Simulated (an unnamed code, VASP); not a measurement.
# Te2Mo (2H-MoTe2 monolayer) in two plane-wave programs

One calculation is typed for both programs; each brings its own data sets. How far apart do they land? The cell is taken from a series of runs on this material, whose earlier steps may have relaxed, scaled, displaced or heated it; both programs get it as it stands.

Method: plane waves, with VASP 6.6.1 beside it; PBE with D4, in the unnamed code.

### Step 1. The starting structure

The cell holds 3 atoms: 2 Te and 1 Mo. Its edges and angles: a = 3.503 Å, b = 3.503 Å, c = 21.630 Å, α = 90.0°, β = 90.0°, γ = 120.0°. Vacuum lies along c.

### Step 2. The unnamed code: single point, PBE with D4

The unnamed code runs on its default PAW (the set named soft_2) files.

With cell and atoms fixed, the geometry can't cause a difference; cores, projectors, grids and the points listed under the comparison can.

Contents of input.yaml:

```yaml
crystal:
  lattice:
    - [3.502931615, 0.0, 0.0]
    - [-1.7514658075, 3.0336277663, 0.0]
    - [0.0, 0.0, 21.6296998526]
  atoms:
    - { symbol: Te, position: [0.3333333333, 0.6666666667, 0.4160945395] }
    - { symbol: Mo, position: [0.0, 0.0, 0.5] }
    - { symbol: Te, position: [0.3333333333, 0.6666666667, 0.5839054605] }
kpoints:
  mp_grid: { grid: [18, 18, 1] }
  band_path:
    path: [[0, 0, 0], [0.5, 0, 0], [0.33333333, 0.33333333, 0], [0, 0, 0]]
    npoints: 16
hamiltonian:
  xc: pbe
  dispersion: d4
scf:
  occupations: { method: fermi_dirac, width: 0.05 }
  convergence: { dr2_threshold: 1.0e-10 }
efield:
  axis: 3
  dipole_correction: true
  ramp_position: 0.97
  ramp_width: 0.06
  amplitude: 0
output:
  dos: { projected: true, e_range: [-6, 5] }
  bader: true
  write_potential: true
  write_density: true
  volumetric_format: npy
  elf: true
```

Run with:

```bash
dft run input.yaml --threads 2 --pin off --max-ram 3072MiB --backend cpu --events-out ev --progress --plain --runs-dir out
```

Numbers of over 12 decimals in the logs are rounded to 6 here.

The program printed:

```text
Engine: dft, aarch64-unknown-linux-gnu
Pseudopotentials: kind: paw
Pseudopotential: Te, paw, valence charge 16, recommended cutoff 420 eV (normal), Te.paw
Pseudopotential: Mo, paw, valence charge 14, recommended cutoff 420 eV (normal), Mo.paw
Functional definition: PBE
  parameter kappa = 0.804
  parameter beta = 0.066725
  exchange = pbe_x(kappa = kappa, mu = beta*pi^2/3)
  correlation = pbe_c(beta = beta)
Crystal: 3 atoms, lattice volume = 229.850 Å³
Basis set: ecut = 420 eV, 4471 PW (Γ)
Bands: 28, of which v1, the nominal top of the filled ones, is band 23 counted from 1 (22 counted from 0)
Symmetry: 6 space group operations
k-points: 37 of 324 (time reversal used)
Non-local potential: Te, projectors of the file, l = 0: 2, l = 1: 2, l = 2: 2, l = 3: 2
Non-local potential: Mo, projectors of the file, l = 0: 3, l = 1: 2, l = 2: 2, l = 3: 1
PAW form: soft (Blöchl's): semilocal exchange-correlation on the pseudo side does not see the compensation charge
PAW one-centre angular grid: Te, 590 points (default); XC on 64 Gauss nodes
PAW one-centre angular grid: Mo, 590 points (default); XC on 64 Gauss nodes
Initial density: superposition of atomic densities (neutral atoms: chi_scale 0, normalization atom), corrected by the library's trained network
Initial wavefunctions: pseudopotential atomic-orbital guess
Functional: x = pbe(κ = 0.804, μ = 0.219515), c = pbe(β = 0.066725)
SCF iter   1: F=—  HF=-18918.024958 eV  |F-HF|=—  |Δ(HF+E_count)|=         —  Δρ=2.83e-3  dr2=7.23e-3  ethr=1.77e-3  p=0.000 e·Å  D=3.82e-14 V/Å  ΔV_dip=-0.00 eV  dr2_dipole=3.07e-8  V_vac-E_F(+/−)=4.37/4.37 eV  ⟨swp⟩=9.8  Hψ=5424  notcnv=0
efield: sawtooth ramp at fractional position 0.9700 (set: `efield.ramp_position`, or a place that a band, a saddle search or an elastic batch's reference lends), width 0.0600; the density the first Hamiltonian is built on has a dipole p = 0.000 e·Å; the dipole correction subtracts the counter field D = 3.82e-14 V/Å, which shifts the + side's vacuum level by -0.00 eV against the − side's; the planar-averaged density in the ramp window peaks in size at 1.6e-5 e/Å³
preconditioner: auto → Resta (q_TF=auto, 2.087 Å⁻¹)  ε∞=3.0  [insulator: Δε(μ)=1.209 eV  Ē_g=7.290 eV  σ=0.050 eV  W_gap=1.00  n_scr=20 (ndim 8)  ℏωp=10.4 eV  f_vac=0.653  D(μ)=0.00/eV (n_scr^D=0)  ε∞_Penn≈3.0  vacuum switching on, ρ_ref=3.9e-3 e/Å³]
SCF iter   2: F=—  HF=-18918.029339 eV  |F-HF|=—  |Δ(HF+E_count)|=   4.38e-3  Δρ=1.54e-3  dr2=2.99e-3  ethr=1.57e-5  p=0.000 e·Å  D=3.48e-5 V/Å  ΔV_dip=-0.00 eV  dr2_dipole=2.40e-7  V_vac-E_F(+/−)=4.30/4.30 eV  ⟨swp⟩=2.1  Hψ=1938  notcnv=0  defer=6
SCF iter   3: F=—  HF=-18918.031715 eV  |F-HF|=—  |Δ(HF+E_count)|=   2.38e-3  Δρ=9.57e-4  dr2=4.88e-3  ethr=6.50e-6  p=-0.000 e·Å  D=-9.78e-5 V/Å  ΔV_dip=0.00 eV  dr2_dipole=1.08e-6  V_vac-E_F(+/−)=4.31/4.31 eV  ⟨swp⟩=2.3  Hψ=1388  notcnv=0  defer=6
SCF iter   4: F=—  HF=-18918.031699 eV  |F-HF|=—  |Δ(HF+E_count)|=   1.68e-5  Δρ=1.20e-4  dr2=2.62e-5  ethr=6.50e-6  p=0.000 e·Å  D=1.30e-5 V/Å  ΔV_dip=-0.00 eV  dr2_dipole=1.46e-8  V_vac-E_F(+/−)=4.26/4.26 eV  ⟨swp⟩=2.3  Hψ=1273  notcnv=0  defer=6
SCF iter   5: F=—  HF=-18918.031729 eV  |F-HF|=—  |Δ(HF+E_count)|=   3.05e-5  Δρ=4.92e-5  dr2=8.72e-6  ethr=5.69e-8  p=-0.000 e·Å  D=-3.02e-5 V/Å  ΔV_dip=0.00 eV  dr2_dipole=1.14e-7  V_vac-E_F(+/−)=4.26/4.25 eV  ⟨swp⟩=2.3  Hψ=1880  notcnv=0  defer=6
SCF iter   6: F=—  HF=-18918.031730 eV  |F-HF|=—  |Δ(HF+E_count)|=   7.74e-7  Δρ=1.69e-5  dr2=5.98e-6  ethr=1.90e-8  p=0.000 e·Å  D=1.14e-4 V/Å  ΔV_dip=-0.00 eV  dr2_dipole=1.67e-6  V_vac-E_F(+/−)=4.25/4.26 eV  ⟨swp⟩=2.0  Hψ=1304  notcnv=0  defer=6
SCF iter   7: F=—  HF=-18918.031732 eV  |F-HF|=—  |Δ(HF+E_count)|=   2.19e-6  Δρ=9.36e-6  dr2=1.45e-6  ethr=1.30e-8  p=-0.000 e·Å  D=-5.30e-5 V/Å  ΔV_dip=0.00 eV  dr2_dipole=3.66e-7  V_vac-E_F(+/−)=4.25/4.25 eV  ⟨swp⟩=2.0  Hψ=1188  notcnv=0  defer=6
SCF iter   8: F=—  HF=-18918.031759 eV  |F-HF|=—  |Δ(HF+E_count)|=   2.64e-5  Δρ=3.81e-6  dr2=1.52e-7  ethr=3.16e-9  p=-0.000 e·Å  D=-1.71e-5 V/Å  ΔV_dip=0.00 eV  dr2_dipole=3.13e-8  V_vac-E_F(+/−)=4.25/4.25 eV  ⟨swp⟩=2.0  Hψ=1222  notcnv=0  defer=6
SCF iter   9: F=—  HF=-18918.031759 eV  |F-HF|=—  |Δ(HF+E_count)|=   2.62e-8  Δρ=1.09e-6  dr2=1.49e-8  ethr=3.31e-10  p=-0.000 e·Å  D=-5.09e-6 V/Å  ΔV_dip=0.00 eV  dr2_dipole=3.48e-9  V_vac-E_F(+/−)=4.25/4.25 eV  ⟨swp⟩=2.0  Hψ=1297  notcnv=0  defer=6
SCF iter  10: F=—  HF=-18918.031759 eV  |F-HF|=—  |Δ(HF+E_count)|=   1.27e-9  Δρ=1.72e-7  dr2=3.63e-10  ethr=3.24e-11  p=-0.000 e·Å  D=-5.66e-7 V/Å  ΔV_dip=0.00 eV  dr2_dipole=7.00e-11  V_vac-E_F(+/−)=4.25/4.25 eV  ⟨swp⟩=2.1  Hψ=1309  notcnv=0  defer=6
SCF iter  11: F=-18918.031759 eV  HF=-18918.031759 eV  |F-HF|=7.28e-12  |Δ(HF+E_count)|=  1.06e-10  Δρ=5.49e-8  dr2=1.01e-11  ethr=1.00e-12  p=0.000 e·Å  D=4.33e-8 V/Å  ΔV_dip=-0.00 eV  dr2_dipole=3.60e-18  V_vac-E_F(+/−)=4.25/4.25 eV  ⟨swp⟩=5.5  Hψ=3127  notcnv=0
SCF 1 converged in 11 iterations: F = -18918.031759 eV  dr2 = 1.01e-11
  greatest PAW one-centre occupation: 0.998 electrons in one spin orbital (limit 2), on the Mo atom at site 1 (counted from 0), in its partial waves of l = 0
NSCF: frozen V_eff on 49 k-points
efield: sawtooth ramp at fractional position 0.9700 (kept from the solve that this one continues, or follows in the run), width 0.0600; the density the first Hamiltonian is built on has a dipole p = 0.000 e·Å; the dipole correction subtracts the counter field D = 4.33e-8 V/Å, which shifts the + side's vacuum level by -0.00 eV against the − side's; the planar-averaged density in the ramp window peaks in size at 3.8e-6 e/Å³
WARN: The output density's exchange-correlation potential varies sharply where the density is thin. Do not read a vacuum level from v_tot or v_xc, or from such a field of the output density. On a cell that repeats whose density bears no net charge and no dipole along the vacuum's axis use v_es (v_loc + v_h of the components); under efield.dipole_correction with no amplitude use v_es + v_field, which holds any externa [...]
SCF converged after 11 iterations
Free energy (F): -18918.031759 eV
Harris-Foulkes:  -18918.031759 eV  (|F-HF|=7.28e-12)
Internal energy: -18918.031758 eV  (E = F + TS)
E sigma→0 (E₀):  -18918.031758 eV
Entropy (-TS):   -0.000001 eV (-0.000 meV/atom)
Fermi energy:    1.341247 eV
Dipole field:    D = 0.000000 V/Å  (p = 0.000000 e·Å, saw-weighted, corrected)
Work function:   Φ+ = 4.2526 eV   Φ− = 4.2526 eV
Levels:          The Fermi level and band energies are counted from a zero that moves with the ramp; work functions are not
--- Per-component energies (eV) ---
  E_band       = -1102.683605
  E_kinetic    = 804.413226
  E_local      = -39080.563828  (includes V_loc(G=0)·N_el)
  E_nonlocal   = -476.326037
  E_hartree    = 19496.611294
  E_xc         = -432.692022
  E_vxc        = -438.158445  (∫ρ·V_xc dr)
  E_paw        = -12527.007554  (= ΣΔE_a)
  E_vpaw       = -905.270434  (= ΣTr[D̂ρ^β])
  E_aug_tail   = -0.000314  (compensation charges beyond the density's cutoff)
  E_efield     = 0.000000  (sawtooth field / dipole correction)
  E_vefield    = 0.000000  (∫n·V_field dr)
  E_ewald      = 13298.853364
  E_disp       = -1.319887  (pairwise vdW)
  E_smearing   = -0.000001  (= −TS)
  E_closure    = -0.000000  (closes the sum)
  Σ components = -18918.031759   (vs F -18918.031759, Δ=0.00e0)
--- Band table (eV; the first three rows and the last of 37) ---
  k-point 0: bands = [... 19 lower, -0.8378, -0.0579, -0.0579, 0.1871, 3.9687, 3.9687, 4.2452, 4.2452, ... 1 higher]
  k-point 1: bands = [... 19 lower, -0.8010, -0.1176, -0.0232, 0.1882, 3.7617, 3.9429, 4.0051, 4.1447, ... 1 higher]
  k-point 2: bands = [... 19 lower, -0.6932, -0.2805, 0.0105, 0.1798, 3.3341, 3.3416, 3.8808, 4.0987, ... 1 higher]
  k-point 36: bands = [... 19 lower, -2.2713, -2.1667, -1.0355, 0.7648, 1.9543, 2.5852, 3.3748, 4.9364, ... 1 higher]
--- Bader charges: 3 sites ---
  site symbol  charge [e]  shift [e]
     0     Te     -0.2986     0.0003
     1     Mo      0.5973     0.0006
     2     Te     -0.2986     0.0003
  estimated error of the sums over rays = 5.3e-4 e
```

Elapsed: 50 s, on 2 threads of Arm Neoverse N1, shared host.

In the SCF lines HF is the Harris–Foulkes energy and dr2 the Hartree energy of the density residual, in eV; the loop may stop once dr2 is under the threshold and the program's other checks hold. Hψ counts applications of the Hamiltonian.

### Step 3. VASP: single point, PBE with D4

The same cell, functional, mesh and smearing now go to VASP, with its own data sets.

Lines of VASP's logs that name or quote its potential files are left out.

Contents of INCAR:

```
SYSTEM = Te2Mo
PREC = Accurate
ENCUT = 400
EDIFF = 1E-06
NELM = 120
ISMEAR = -1
SIGMA = 0.05
LREAL = .FALSE.
ALGO = Normal
GGA = PE
IVDW = 13
NBANDS = 19
LASPH = .TRUE.
LORBIT = 11
LWAVE = .FALSE.
LCHARG = .FALSE.
ISIF = 2
LDIPOL = .TRUE.
IDIPOL = 3
DIPOL = 0.5 0.5 0.5
LVHAR = .TRUE.
GGA_COMPAT = .FALSE.
EFERMI = MIDGAP
NELMDL = -8
```

Contents of POSCAR:

```
Te2Mo
1.0
    3.5029316150      0.0000000000      0.0000000000
   -1.7514658075      3.0336277663      0.0000000000
    0.0000000000      0.0000000000     21.6296998526
Te Mo
2 1
Direct
    0.3333333333      0.6666666667      0.4160945395
    0.3333333333      0.6666666667      0.5839054605
    0.0000000000      0.0000000000      0.5000000000
```

Contents of KPOINTS:

```
Automatic mesh
0
Gamma
18 18 1
0 0 0
```

PAW data sets: Te and Mo_sv (PBE family, release 64).

Run with:

```bash
mpirun -np 1 vasp_std
```

The program printed:

```text
[banner, memory and clock lines left out]
running    1 mpi-ranks, on    1 nodes
 distrk:  each k-point on    1 cores,    1 groups
 distr:  one band on    1 cores,    1 groups

 POSCAR found type information on POSCAR TeMo
 POSCAR found :  2 types and       3 ions
 LDA part: xc-table for (Slater+PW92), standard interpolation
 POSCAR, INCAR and KPOINTS ok, starting setup
 FFT: planning ... GRIDC
 FFT: planning ... GRID_SOFT
 FFT: planning ... GRID
 WAVECAR not read
 entering main loop
       N       E                     dE             d eps       ncg     rms          rms(c)
DAV:   1     0.108525786601E+03    0.10853E+03   -0.11717E+04  1990   0.854E+02
DAV:   2    -0.107463060338E+02   -0.11927E+03   -0.11675E+03  1937   0.186E+02
DAV:   3    -0.184997309587E+02   -0.77534E+01   -0.76827E+01  1938   0.411E+01
DAV:   4    -0.186671686220E+02   -0.16744E+00   -0.16722E+00  2034   0.613E+00
DAV:   5    -0.186690457874E+02   -0.18772E-02   -0.18771E-02  1874   0.691E-01
DAV:   6    -0.186690942399E+02   -0.48453E-04   -0.48452E-04  2055   0.916E-02
DAV:   7    -0.186690947380E+02   -0.49808E-06   -0.49814E-06  1918   0.915E-03
DAV:   8    -0.186690947471E+02   -0.91095E-08   -0.90443E-08  1451   0.121E-03    0.153E+01
DAV:   9    -0.182712742030E+02    0.39782E+00   -0.41395E+00  1469   0.118E+01    0.611E+00
DAV:  10    -0.182662045163E+02    0.50697E-02   -0.43558E+00  1460   0.989E+00    0.449E+00
DAV:  11    -0.180090405917E+02    0.25716E+00   -0.12388E+00  1463   0.579E+00    0.142E+00
DAV:  12    -0.180112417743E+02   -0.22012E-02   -0.96465E-02  1722   0.168E+00    0.820E-01
DAV:  13    -0.180051419299E+02    0.60998E-02   -0.26646E-02  1593   0.962E-01    0.213E-01
DAV:  14    -0.180047243190E+02    0.41761E-03   -0.12290E-03  1864   0.207E-01    0.903E-02
DAV:  15    -0.180048654629E+02   -0.14114E-03   -0.16333E-04  1755   0.648E-02    0.532E-02
DAV:  16    -0.180048433686E+02    0.22094E-04   -0.59001E-04  1748   0.116E-01    0.479E-02
DAV:  17    -0.180049802144E+02   -0.13685E-03   -0.28674E-05  1789   0.228E-02    0.408E-02
DAV:  18    -0.180052220228E+02   -0.24181E-03   -0.55864E-05  1740   0.399E-02    0.544E-03
DAV:  19    -0.180052791326E+02   -0.57110E-04   -0.46874E-06  1644   0.823E-03    0.474E-03
DAV:  20    -0.180053516614E+02   -0.72529E-04   -0.29941E-06  1391   0.570E-03    0.259E-03
DAV:  21    -0.180053693477E+02   -0.17686E-04   -0.44259E-07  1441   0.200E-03    0.543E-04
DAV:  22    -0.180053748397E+02   -0.54920E-05   -0.15085E-07  1307   0.963E-04    0.594E-04
DAV:  23    -0.180053760875E+02   -0.12478E-05   -0.32475E-08  1082   0.613E-04    0.725E-05
DAV:  24    -0.180053764995E+02   -0.41197E-06   -0.11185E-08   906   0.311E-04
   1 F= -.19324822E+02 E0= -.19324822E+02  d E =-.609977E-06
```

From OUTCAR (step 3):

```text
ion  position               nearest neighbor table
   1  0.333  0.667  0.416-   3 2.72   3 2.72   3 2.72   2 3.63
   2  0.333  0.667  0.584-   3 2.72   3 2.72   3 2.72   1 3.63
   3  0.000  0.000  0.500-   1 2.72   2 2.72   1 2.72   2 2.72   1 2.72   2 2.72

  LATTYP: Found a hexagonal cell.
 ALAT       =     3.5029316150
 C/A-ratio  =     6.1747422530

 Subroutine GETGRP returns: Found 12 space group operations
 (whereof 12 operations were pure point group operations)

The static configuration has the point symmetry D_3h.

 Found     37 irreducible k-points:

   k-points           NKPTS =     37   k-points in BZ     NKDIM =     37   number of bands    NBANDS=     19

   dimension x,y,z NGX =    24 NGY =   24 NGZ =  144
   dimension x,y,z NGXF=    48 NGYF=   48 NGZF=  288

   ENCUT  =  400.0 eV  29.40 Ry    5.42 a.u.   5.71  5.71 35.27*2*pi/ulx,y,z

   NELECT =      26.0000    total number of electrons

 k-points in reciprocal lattice and weights: Automatic mesh
   0.00000000  0.00000000  0.00000000       0.003
   0.05555556  0.00000000  0.00000000       0.019
   0.11111111  0.00000000  0.00000000       0.019
   0.16666667 -0.00000000  0.00000000       0.019
   0.22222222  0.00000000  0.00000000       0.019
   0.27777778  0.00000000  0.00000000       0.019
   0.33333333 -0.00000000  0.00000000       0.019
   0.38888889  0.00000000  0.00000000       0.019
   0.44444444  0.00000000  0.00000000       0.019
[...]
0.33333333  0.27777778  0.00000000       0.037
   0.33333333  0.33333333  0.00000000       0.006

 dipolmoment           0.000000      0.000000      0.000000 electrons x Angstroem

 average (electrostatic) potential at core
       1 -94.8011       2 -94.8011       3 -82.0527

 E-fermi :  -0.0768

 k-point     1 :       0.0000    0.0000    0.0000
  band No.  band energies     occupation
    ...
      9      -2.2617      2.00000
     10      -2.2617      2.00000
     11      -1.4795      2.00000
     12      -1.4795      2.00000
     13      -1.2281      2.00000
     14       2.5578      0.00000
     15       2.5578      0.00000
     16       2.8392      0.00000
     17       2.8392      0.00000
     18       3.4918      0.00000
    ...

 k-point     2 :       0.0556    0.0000    0.0000
  band No.  band energies     occupation
    ...
      9      -2.3604      2.00000
     10      -2.2248      2.00000
     11      -1.5391      2.00000
     12      -1.4426      2.00000
     13      -1.2270      2.00000
     14       2.3503      0.00000
     15       2.5356      0.00000
     16       2.5945      0.00000
     17       2.7380      0.00000
     18       3.5823      0.00000
    ...

 k-point     3 :       0.1111    0.0000    0.0000
  band No.  band energies     occupation
    ...
      9      -2.6404      2.00000
     10      -2.1166      2.00000
     11      -1.7020      2.00000
     12      -1.4043      2.00000
     13      -1.2355      2.00000
     14       1.9215      0.00000
     15       1.9322      0.00000
     16       2.4727      0.00000
     17       2.6887      0.00000
     18       3.7500      0.00000
    ...

  DFT-D4 for vdW energy calculation

  Edisp (eV):   -1.31945

  Total      -0.09744    -0.09744    -0.06648    -0.00000     0.00000     0.00000
  in kB      -0.67921    -0.67921    -0.46340    -0.00000     0.00000     0.00000
  external pressure =       -0.61 kB  Pullay stress =        0.00 kB

  energy-cutoff  :      400.00
  volume of cell :      229.85
      direct lattice vectors                 reciprocal lattice vectors
     3.502931615  0.000000000  0.000000000     0.285475170  0.164819167  0.000000000
    -1.751465808  3.033627766  0.000000000     0.000000000  0.329638333  0.000000000
     0.000000000  0.000000000 21.629699853     0.000000000  0.000000000  0.046232727

 POSITION                                       TOTAL-FORCE (eV/Angst)
 -----------------------------------------------------------------------------------
     -0.00000      2.02242      9.00000         0.000000      0.000000     -0.007038
     -0.00000      2.02242     12.62970        -0.000000      0.000000      0.007038
      0.00000      0.00000     10.81485         0.000000     -0.000000      0.000000
 -----------------------------------------------------------------------------------
    total drift:                                0.000000     -0.000000     -0.000000

  FREE ENERGIE OF THE ION-ELECTRON SYSTEM (eV)
  ---------------------------------------------------
  free  energy   TOTEN  =       -19.3248218185 eV

  energy  without entropy=      -19.3248212085  energy(sigma->0) =      -19.32482151

 vacuum level on the upper side and lower side of the slab         4.187         4.187

 total charge
# of ion       s       p       d       tot
------------------------------------------
    1        1.384   1.984   0.062   3.430
    2        1.384   1.984   0.062   3.430
    3        2.254   6.149   3.987  12.390
--------------------------------------------------
tot          5.021  10.118   4.111  19.251

[... 3 further parts left out ...]
```

### Step 4. Differences

Known differences besides the potentials themselves: the data sets hold 46 valence electrons in the unnamed code (on its default PAW (the set named soft_2) files) and 26 in VASP; the cutoff is 420 eV in the unnamed code and 400 eV in VASP. Total energies have different zeros and are not compared.

Compared:

| quantity | unnamed code | VASP | difference |
| --- | --- | --- | --- |
| gap on the k mesh (eV) | 1.189 | 1.189 | +0.001 |

A gap on the mesh is an upper bound, since the band edges may lie between its points. Where the cell holds vacuum, a pressure given here is an average over it and none of the material.

### Step 5. What came out

| Quantity | Value |
| --- | --- |
| difference in gap on the k mesh (single point, PBE with D4) | 8.2e-4 eV |

In words: The difference in gap on the k mesh is 8.2e-4 eV (single point, PBE with D4), within the 0.08 eV picked in this series as the mark of a large difference. The data sets hold unlike numbers of valence electrons (46 in the unnamed code and 26 in VASP), so part of the differences may come from the potentials. How closely two codes agree says nothing of how well the functional describes the real material.

[Lines on the potential files, build, host, timing and source positions are cut from VASP's logs without a mark.]

[Logs are printed without paths, hosts, clocks, repeated set-up lines and the standing remarks that a program may print on its own settings, such as how far it seeks lower states.]

[Hosts, paths, dates, database ids (printed as entryN), source tags and the programs' standing remarks are cut or masked in the printed files.]

[VASP runs that did not converge can be left out without a line of their own.]
